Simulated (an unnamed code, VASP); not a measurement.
# B2O3: VASP beside the unnamed code

Aim: how closely do two programs agree when they are given the same cell, functional and k mesh? The cell is taken from a series of runs on this material, whose earlier steps may have relaxed or scaled it; both programs get it as it stands.

Method: plane waves, with VASP 6.6.1 beside it; single point at PBE, in the unnamed code.

## (1) The starting structure

The cell holds 40 atoms: 16 B and 24 O. Cell: a = 7.937 Å, b = 7.937 Å, c = 7.937 Å, α = 90.0°, β = 90.0°, γ = 90.0°. Kind glass; density_g_cm3 1.85; melt_temperature_k 2600; route random start, relaxed, short melt, two cooling runs, relaxed.

Coordinates:

```xyz
40
Lattice="7.9365 0.0000 0.0000 0.0000 7.9365 0.0000 0.0000 0.0000 7.9365" Properties=species:S:1:pos:R:3 pbc="T T T"
B     4.0699    3.7194    3.8619
B     0.5908    0.0464    2.6403
B     5.9262    2.5801    5.0799
B     0.5838    7.1649    6.3060
B     4.3994    7.2648    0.5256
B     6.9163    0.5961    2.1067
B     4.2480    3.3819    1.4256
B     5.5849    1.2925    1.3258
B     7.4523    3.4042    5.0976
B     7.5105    1.4315    6.2056
B     1.3692    3.0060    0.7036
B     4.0418    5.4188    0.3842
B     3.2577    7.0117    5.9937
B     4.7242    5.9085    4.5572
B     0.9095    5.3925    0.3106
B     7.2422    5.7667    4.6187
O     0.0470    4.5979    4.7179
O     4.7313    2.6673    4.4117
O     4.2971    7.0927    5.1138
O     3.8018    6.5054    7.3531
O     3.8129    4.8739    4.5734
O     0.0973    0.4268    6.9321
O     2.1066    7.2474    1.2650
O     0.4138    6.0135    7.2112
O     7.5023    7.2618    1.9952
O     2.1218    2.0441    0.8287
O     1.9057    5.7949    1.2538
O     0.5766    4.0432    0.5719
O     3.5899    3.7062    2.5644
O     5.9709    5.6835    4.0578
O     0.3453    2.5239    5.7858
O     4.6654    6.1966    1.3589
O     5.3796    2.6133    1.4572
O     6.1392    1.4799    5.8869
O     3.9801    4.1043    0.2364
O     7.8639    1.2475    2.9396
O     1.9483    7.6709    2.6354
O     2.0132    7.3293    5.8880
O     4.6803    0.6127    0.5261
O     7.7453    6.9332    5.0672
```

## (2) VASP: single point, PBE

A single point gives forces, pressure and levels at one fixed geometry, so differences don't come from the geometry; what else differs is listed under the comparison.

Lines of VASP's logs that name or quote its potential files are left out.

File INCAR:

```
SYSTEM = B2O3
PREC = Accurate
ENCUT = 520
EDIFF = 1E-06
NELM = 120
ISMEAR = -1
SIGMA = 0.03
LREAL = Auto
ALGO = Normal
GGA = PE
NBANDS = 124
LORBIT = 11
LWAVE = .FALSE.
LCHARG = .FALSE.
ISIF = 2
LASPH = .TRUE.
GGA_COMPAT = .FALSE.
EFERMI = MIDGAP
```

File POSCAR:

```
B2O3
1.0
    7.9365350260      0.0000000000      0.0000000000
    0.0000000000      7.9365350260      0.0000000000
    0.0000000000      0.0000000000      7.9365350260
B O
16 24
Direct
    0.5128072198      0.4686430465      0.4866003007
    0.0744414934      0.0058496727      0.3326812933
    0.7466952521      0.3250904132      0.6400660761
    0.0735622859      0.9027775345      0.7945589265
    0.5543192582      0.9153578382      0.0662196849
    0.8714559015      0.0751050592      0.2654419364
    0.5352407300      0.4261150483      0.1796298767
    0.7036990230      0.1628573146      0.1670478817
    0.9389900956      0.4289255006      0.6422971407
    0.9463222385      0.1803737198      0.7819030528
    0.1725189281      0.3787530722      0.0886532259
    0.5092623737      0.6827727056      0.0484045906
    0.4104709978      0.8834747456      0.7552010065
    0.5952436872      0.7444724646      0.5742092410
    0.1145910408      0.6794547565      0.0391302739
    0.9125134278      0.7265999546      0.5819565705
    0.0059230081      0.5793391892      0.5944562076
    0.5961466459      0.3360817068      0.5558742434
    0.5414381811      0.8936801360      0.6443361018
    0.4790288828      0.8196750422      0.9264833726
    0.4804185810      0.6141145414      0.5762469960
    0.0122581503      0.0537791471      0.8734355267
    0.2654330016      0.9131719674      0.1593892081
    0.0521342698      0.7577011719      0.9086048446
    0.9452865241      0.9149811348      0.2513922897
    0.2673500188      0.2575531613      0.1044097778
    0.2401175957      0.7301592937      0.1579767827
    0.0726527490      0.5094403630      0.0720622778
    0.4523256102      0.4669798668      0.3231112430
    0.7523340376      0.7161203661      0.5112835177
    0.0435086284      0.3180108720      0.7290094484
    0.5878406231      0.7807728763      0.1712213852
    0.6778220406      0.3292707553      0.1836054102
    0.7735392017      0.1864655239      0.7417422658
    0.5014913778      0.5171351189      0.0297847312
    0.9908517518      0.1571872586      0.3703902932
    0.2454836116      0.9665334129      0.3320562775
    0.2536609371      0.9234917728      0.7418904607
    0.5897196940      0.0771998970      0.0662894039
    0.9759046709      0.8735782482      0.6384637613
```

File KPOINTS:

```
Automatic mesh
0
Gamma
2 2 2
0 0 0
```

Potentials, in the order of the species: B and O (PBE family, release 64).

The run is started by

```
$ export OMP_NUM_THREADS=4
$ mpirun -np 1 vasp_std
```

Numbers of over 12 decimals in the logs are rounded to 6 here.

The log of the run:

```text
[banner, memory and clock lines left out]
running    1 mpi-ranks, on    1 nodes
[...]
Offloading initialized ...    1 GPUs detected
[...]
LDA part: xc-table for (Slater+PW92), standard interpolation
 POSCAR, INCAR and KPOINTS ok, starting setup
[...]
entering main loop
       N       E                     dE             d eps       ncg     rms          rms(c)
DAV:   1     0.131672224573E+04    0.13167E+04   -0.10105E+05  1984   0.143E+03
DAV:   2    -0.211450097070E+03   -0.15282E+04   -0.14681E+04  2464   0.345E+02
DAV:   3    -0.329050370574E+03   -0.11760E+03   -0.11655E+03  2304   0.101E+02
DAV:   4    -0.331181082543E+03   -0.21307E+01   -0.21238E+01  2400   0.143E+01
[...]
DAV:  15    -0.302510544547E+03    0.65741E-05   -0.56702E-05  2528   0.389E-02    0.918E-03
DAV:  16    -0.302510544334E+03    0.21247E-06   -0.20862E-05  2264   0.197E-02    0.662E-03
DAV:  17    -0.302510543892E+03    0.44257E-06   -0.34446E-06  2152   0.740E-03
   1 F= -.30251054E+03 E0= -.30251054E+03  d E =-.341368E-21
```

Parts of OUTCAR (step 2):

```text
  Total        5.8143432     14.1580378      4.3824562     -1.6057744      0.9377439      0.4260905
  in kB       18.6345296     45.3754387     14.0454401     -5.1463852      3.0053983      1.3655879
  external PRESSURE =      26.0184695 kB  Pullay stress =       0.0000000 kB

 POSITION                                       TOTAL-FORCE (eV/Angst)
 -----------------------------------------------------------------------------------
      4.06991      3.71940      3.86192        -0.080667     -0.036517     -0.007946
      0.59081      0.04643      2.64034         0.103066     -0.033193      0.068619
      5.92617      2.58009      5.07991        -0.021699      0.036386     -0.021456
      0.58383      7.16493      6.30604         0.038056     -0.000757     -0.000468
      4.39937      7.26477      0.52555        -0.030430      0.129185     -0.018694
      6.91634      0.59607      2.10669        -0.197720      0.069043     -0.078257
      4.24796      3.38188      1.42564        -0.021955     -0.033711     -0.015032
      5.58493      1.29252      1.32578         0.070532     -0.002259      0.001323
      7.45233      3.40418      5.09761        -0.013370      0.005790     -0.053664
      7.51052      1.43154      6.20560         0.021085     -0.050676      0.060277
      1.36920      3.00599      0.70360        -0.063120     -0.016450     -0.002297
      4.04178      5.41885      0.38416        -0.054462     -0.084489     -0.056034
      3.25772      7.01173      5.99368        -0.001262      0.027255      0.035218
      4.72417      5.90853      4.55723         0.009558      0.042104     -0.037358
[...]
-----------------------------------------------------------------------------------
    total drift:                               -0.010938     -0.022310     -0.001407

  FREE ENERGIE OF THE ION-ELECTRON SYSTEM (eV)
  ---------------------------------------------------
  free  energy   TOTEN  =      -302.5105438916 eV

  energy  without entropy=     -302.5105438916  energy(sigma->0) =     -302.51054389

[... 3 further parts left out ...]
[key lines of the parts left out:]
E-fermi :   0.8606
```

The gap is read on the k-mesh alone, so it is an upper bound where the band edges lie off the mesh.

## (3) the unnamed code: single point, PBE

The unnamed code runs on its default PAW (the set named soft_2) files.

The same cell, functional, mesh and smearing now go to the unnamed code, which takes its cutoff from its data sets.

File input.yaml:

```yaml
crystal:
  lattice:
    - [7.936535026, 0.0, 0.0]
    - [0.0, 7.936535026, 0.0]
    - [0.0, 0.0, 7.936535026]
  atoms:
    - { symbol: B_h, position: [0.5128072198, 0.4686430465, 0.4866003007] }
    - { symbol: B_h, position: [0.0744414934, 1.0058496727, 0.3326812933] }
    - { symbol: B_h, position: [0.7466952521, 0.3250904132, 0.6400660761] }
    - { symbol: B, position: [0.0735622859, -0.0972224655, 0.7945589265] }
    - { symbol: B, position: [0.5543192582, -0.0846421618, 0.0662196849] }
    - { symbol: B, position: [-0.1285440985, 0.0751050592, 0.2654419364] }
    - { symbol: B, position: [0.53524073, 0.4261150483, 0.1796298767] }
    - { symbol: B, position: [0.703699023, 0.1628573146, 0.1670478817] }
    - { symbol: B, position: [0.9389900956, 0.4289255006, 0.6422971407] }
    - { symbol: B, position: [0.9463222385, 0.1803737198, 0.7819030528] }
    - { symbol: B, position: [0.1725189281, 0.3787530722, 1.0886532259] }
    - { symbol: B, position: [0.5092623737, 0.6827727056, 1.0484045906] }
    - { symbol: B, position: [0.4104709978, 0.8834747456, 0.7552010065] }
    - { symbol: B, position: [0.5952436872, 0.7444724646, 0.574209241] }
    - { symbol: B, position: [0.1145910408, 0.6794547565, 1.0391302739] }
    - { symbol: B, position: [0.9125134278, 0.7265999546, 0.5819565705] }
    - { symbol: O_h, position: [1.0059230081, 0.5793391892, 0.5944562076] }
    - { symbol: O_h, position: [0.5961466459, 0.3360817068, 0.5558742434] }
    - { symbol: O_h, position: [0.5414381811, 0.893680136, 0.6443361018] }
    - { symbol: O, position: [0.4790288828, 0.8196750422, -0.0735166274] }
    - { symbol: O, position: [0.480418581, 0.6141145414, 0.576246996] }
    - { symbol: O, position: [0.0122581503, 1.0537791471, 0.8734355267] }
    - { symbol: O, position: [0.2654330016, 0.9131719674, 0.1593892081] }
    - { symbol: O, position: [0.0521342698, 0.7577011719, 0.9086048446] }
    - { symbol: O, position: [-0.0547134759, 0.9149811348, 0.2513922897] }
    - { symbol: O, position: [0.2673500188, 0.2575531613, 0.1044097778] }
    - { symbol: O, position: [0.2401175957, 0.7301592937, 0.1579767827] }
    - { symbol: O, position: [1.072652749, 0.509440363, 1.0720622778] }
    - { symbol: O, position: [0.4523256102, 0.4669798668, 0.323111243] }
    - { symbol: O, position: [0.7523340376, 0.7161203661, 0.5112835177] }
    - { symbol: O, position: [1.0435086284, 0.318010872, 0.7290094484] }
    - { symbol: O, position: [0.5878406231, 0.7807728763, 0.1712213852] }
    - { symbol: O, position: [-0.3221779594, 0.3292707553, 0.1836054102] }
    - { symbol: O, position: [0.7735392017, 0.1864655239, 0.7417422658] }
    - { symbol: O, position: [0.5014913778, 0.5171351189, 1.0297847312] }
    - { symbol: O, position: [-0.0091482482, 0.1571872586, 0.3703902932] }
    - { symbol: O, position: [0.2454836116, -0.0334665871, 0.3320562775] }
    - { symbol: O, position: [0.2536609371, 0.9234917728, -0.2581095393] }
    - { symbol: O, position: [0.589719694, 0.077199897, 0.0662894039] }
    - { symbol: O, position: [-0.0240953291, 0.8735782482, 0.6384637613] }
kpoints:
  mp_grid: { grid: [2, 2, 2] }
scf:
  occupations: { method: fermi_dirac, width: 0.03 }
  n_extra_bands: 28
hamiltonian:
  xc: pbe
  pseudopotentials: { kind: paw }
output:
  forces: true
  core_levels:
    shells: { B_h: "1s", O_h: "1s" }
    counted_from: conduction_bottom
    add_spin: false
```

The run is started by

```
$ dft run input.yaml --threads 8 --pin off --max-ram 40960MiB --backend cuda --events-out ev --progress --plain --runs-dir out
```

The log of the run:

```text
scf.n_extra_bands = 28 over 96 filled bands (N_el = 192.0): the run solves 124 bands
Engine: dft, aarch64-unknown-linux-gnu
Pseudopotentials: kind: paw
Pseudopotential: B, paw, valence charge 3, recommended cutoff 420 eV (normal), B.paw
Pseudopotential: O, paw, valence charge 6, recommended cutoff 420 eV (normal), O.paw
Functional definition: PBE
  parameter kappa = 0.804
  parameter beta = 0.066725
  exchange = pbe_x(kappa = kappa, mu = beta*pi^2/3)
  correlation = pbe_c(beta = beta)
[...]
Crystal: 40 atoms, lattice volume = 499.911 Å³
Basis set: ecut = 420 eV, 9771 PW (Γ), exchange–correlation on 108×108×108 points (8 copies of the dense FFT grid, shifted against one another)
Bands: 124, of which v1, the nominal top of the filled ones, is band 96 counted from 1 (95 counted from 0)
Symmetry: 1 space group operations
Space group: P1 (ITA 1), of the structure as read, at distance tolerance 7.9e-5 Å
k-points: 8
Non-local potential: B, projectors of the file, l = 0: 2, l = 1: 2, l = 2: 1
Non-local potential: O, projectors of the file, l = 0: 2, l = 1: 2, l = 2: 1
PAW form: soft (Blöchl's): semilocal exchange-correlation on the pseudo side does not see the compensation charge
PAW one-centre angular grid: B, 110 points (default); XC on 64 Gauss nodes
PAW one-centre angular grid: O, 110 points (default); XC on 64 Gauss nodes
Initial density: superposition of atomic densities (neutral atoms: chi_scale 0, normalization atom), corrected by the library's trained network
Initial wavefunctions: pseudopotential atomic-orbital guess
[...]
Functional: x = pbe(κ = 0.804, μ = 0.219515), c = pbe(β = 0.066725)
SCF iter   1: F=—  HF=-16129.905015 eV  |F-HF|=—  |Δ(HF+E_count)|=         —  Δρ=6.89e-3  dr2=2.67e-1  ethr=1.77e-3  ⟨swp⟩=7.0  Hψ=4603  notcnv=0  defer=31
preconditioner: auto → Resta (q_TF=auto, 2.326 Å⁻¹)  ε∞=3.3  [insulator: Δε(μ)=3.530 eV  Ē_g=15.161 eV  σ=0.030 eV  W_gap=1.00  n_scr=92 (ndim 8)  ℏωp=23.0 eV  f_vac=0.239  D(μ)=0.00/eV (n_scr^D=0)  ε∞_Penn≈3.3]
SCF iter   2: F=—  HF=-16129.848827 eV  |F-HF|=—  |Δ(HF+E_count)|=   5.62e-2  Δρ=3.32e-3  dr2=6.34e-2  ethr=1.39e-4  ⟨swp⟩=3.5  Hψ=1810  notcnv=0  defer=192
SCF iter   3: F=—  HF=-16129.835932 eV  |F-HF|=—  |Δ(HF+E_count)|=   1.29e-2  Δρ=1.54e-3  dr2=1.70e-2  ethr=3.30e-5  ⟨swp⟩=2.0  Hψ=1349  notcnv=0  defer=192
SCF iter   4: F=—  HF=-16129.831855 eV  |F-HF|=—  |Δ(HF+E_count)|=   4.08e-3  Δρ=6.80e-4  dr2=3.05e-3  ethr=8.84e-6  ⟨swp⟩=2.0  Hψ=1424  notcnv=0  defer=192
SCF iter   5: F=—  HF=-16129.831148 eV  |F-HF|=—  |Δ(HF+E_count)|=   7.07e-4  Δρ=4.72e-4  dr2=1.06e-3  ethr=1.59e-6  ⟨swp⟩=2.0  Hψ=1768  notcnv=0  defer=192
SCF iter   6: F=—  HF=-16129.831109 eV  |F-HF|=—  |Δ(HF+E_count)|=   3.90e-5  Δρ=1.45e-4  dr2=1.04e-4  ethr=5.51e-7  ⟨swp⟩=2.0  Hψ=1560  notcnv=0  defer=192
[...]
SCF iter   8: F=—  HF=-16129.831593 eV  |F-HF|=—  |Δ(HF+E_count)|=   6.19e-4  Δρ=3.01e-5  dr2=4.22e-6  ethr=1.26e-8  ⟨swp⟩=2.0  Hψ=1396  notcnv=0  defer=192
SCF iter   9: F=—  HF=-16129.831593 eV  |F-HF|=—  |Δ(HF+E_count)|=   3.36e-7  Δρ=9.04e-6  dr2=4.55e-7  ethr=2.20e-9  ⟨swp⟩=2.0  Hψ=1392  notcnv=0  defer=192
SCF iter  10: F=-16129.831593 eV  HF=-16129.831593 eV  |F-HF|=1.44e-8  |Δ(HF+E_count)|=   1.65e-7  Δρ=4.32e-6  dr2=9.29e-8  ethr=5.21e-11  ⟨swp⟩=13.8  Hψ=5648  notcnv=0
SCF 1 converged in 10 iterations: F = -16129.831593 eV  dr2 = 9.29e-8
  greatest PAW one-centre occupation: 0.881 electrons in one spin orbital (limit 2), on the O atom at site 22 (counted from 0), in its partial waves of l = 0
[...]
NSCF: frozen V_eff on 8 k-points
the band table was solved once the SCF had ended and its energy, with any forces and stress, was formed, with the checks that follow a solve (3913 applications of the Hamiltonian). They found nothing against the state; the energy, forces and stress were not computed again (output.eigenvalues in the input reference)
── core hole 1/6: 1s of B_h 0 ──
── 1s of B_h 0: 191.898 eV over the cell without the hole, in 33 iterations ──
── core hole 2/6: 1s of B_h 1 ──
── 1s of B_h 1: 191.279 eV over the cell without the hole, in 40 iterations ──
── core hole 3/6: 1s of B_h 2 ──
[...]
SCF converged after 10 iterations
[...]
k-point 1: bands = ["-22.9647", "-21.5244", "-20.1077", "-20.0442", "-19.6717", "-19.6139", "-19.4366", "-19.0891", "-18.8468", "-18.7826", "-18.7309", "-18.6602", "-18.4304", "-18.3471", "-18.1305", "-17.8452", "-17.5898", "-17.5812", "-17.2833", "-17.1973", "-17.0291", "-16.7336", "-16.7077", "-14.4425", "-9.0851", "-8.8353", "-8.3387", "-8.1253", "-7.8462", "-7.5854", "-7.3412", "-7.2619", "-7.0787", "-6.8864",  [...]
  k-point 2: bands = ["-22.9648", "-21.5222", "-20.1315", "-20.0620", "-19.6457", "-19.5491", "-19.4740", "-19.0408", "-18.8478", "-18.7859", "-18.7565", "-18.6528", "-18.5717", "-18.2740", "-18.1477", "-17.8198", "-17.5819", "-17.5589", "-17.2849", "-17.1646", "-17.0042", "-16.7989", "-16.7116", "-14.4432", "-9.0087", "-8.6892", "-8.3634", "-8.3271", "-7.9337", "-7.8349", "-7.3944", "-7.0675", "-6.9566", "-6.7439",  [...]
  k-point 7: bands = ["-22.9643", "-21.5221", "-20.1100", "-20.0887", "-19.6437", "-19.6008", "-19.3829", "-19.0784", "-18.8895", "-18.7777", "-18.7726", "-18.6493", "-18.5555", "-18.2318", "-18.1045", "-17.8723", "-17.6035", "-17.5362", "-17.2839", "-17.1704", "-17.0024", "-16.7972", "-16.7125", "-14.4421", "-9.0202", "-8.6804", "-8.4069", "-8.3461", "-7.8827", "-7.7794", "-7.4400", "-7.1095", "-6.9919", "-6.7618",  [...]
--- Core levels from the conduction bottom, as differences alone (as output.core_levels.counted_from types it; a hole's nearest image at 7.9 Å) ---
  the holes have no spin, as output.core_levels.add_spin types it
  atom         alike  shell      binding/eV   shift/eV difference/eV images/eV   SCF
  B_h 0            1     1s               –     +0.000       191.898         –    33
  B_h 1            1     1s               –     -0.619       191.279         –    40
  B_h 2            1     1s               –     -2.136       189.763         –    40
  O_h 16           1     1s               –     +0.000       532.297         –    31
  O_h 17           1     1s               –     +0.467       532.764         –    26
  O_h 18           1     1s               –     +0.960       533.257         –    24
  the dataset of B_h with a 1s hole: scattering error 0.000 eV (0.000 eV in the local channel); free atom: scalar-relativistic, large and small components
  the dataset of O_h with a 1s hole: scattering error 0.001 eV (0.001 eV in the local channel); free atom: scalar-relativistic, large and small components
```

Wall time 6.9 s (1 × NVIDIA GB200 with 8 threads of Arm Neoverse V2, shared host); peak memory 1.4 GiB.

The column dr2 measures how far the density is from self-consistency, as an energy; F and HF (Harris–Foulkes) agree once it is small.

## (4) Differences

Known differences besides the PAW data sets themselves: the cutoff is 420 eV in the unnamed code and 520 eV in VASP (PREC = Accurate, projectors in real space). Total energies have different zeros and are not compared.

The two programs side by side:

| quantity | unnamed code | VASP | difference |
| --- | --- | --- | --- |
| gap on the k mesh (eV) | 2.967 | 2.936 | +0.031 |

Forces on 10 of the 40 atoms, picked by the larger force of the two programs (eV/Å; atoms numbered as in POSCAR):

| atom | unnamed code x, y, z | VASP x, y, z |
| --- | --- | --- |
| B2 | -0.009, -0.002, -0.003 | 0.103, -0.033, 0.069 |
| B5 | -0.011, -0.008, 0.011 | -0.030, 0.129, -0.019 |
| B6 | 0.004, -0.009, 0.010 | -0.198, 0.069, -0.078 |
| B12 | 0.002, -0.003, 0.011 | -0.054, -0.084, -0.056 |
| O23 | 0.005, 0.024, -0.010 | 0.086, 0.128, -0.193 |
| O25 | 0.002, 0.006, -0.002 | -0.026, -0.158, -0.058 |
| O27 | -0.007, -0.033, 0.001 | 0.020, -0.195, 0.011 |
| O32 | 0.012, 0.002, -0.010 | 0.072, -0.016, 0.113 |
| O36 | 0.002, -0.001, 0.000 | 0.023, 0.142, 0.089 |
| O37 | -0.005, 0.005, 0.011 | 0.042, 0.071, 0.208 |

The forces differ by 56 meV/Å r.m.s., which is 97.1 % of the r.m.s. force of 0.06 eV/Å (both taken over all components).

## (5) Outcome

```yaml
r_m_s_force_difference_single_point_pbe: 56 meV/Å
```

**Reading.** The r.m.s. force difference is 56 meV/Å (single point, PBE), beyond the 12 meV/Å picked in this series as the mark of a large difference. No further run was made for the single point, PBE pair, so its cause stays open. How closely two codes agree says nothing of how well the functional describes the real material.

[Lines on the potential files, build, host, timing and source positions are cut from VASP's logs without a mark.]

[Logs are printed without paths, hosts, clocks, repeated set-up lines and the standing remarks that a program may print on its own settings, such as how far it seeks lower states.]

[Hosts, paths, dates, database ids (printed as entryN), source tags and the programs' standing remarks are cut or masked in the printed files.]
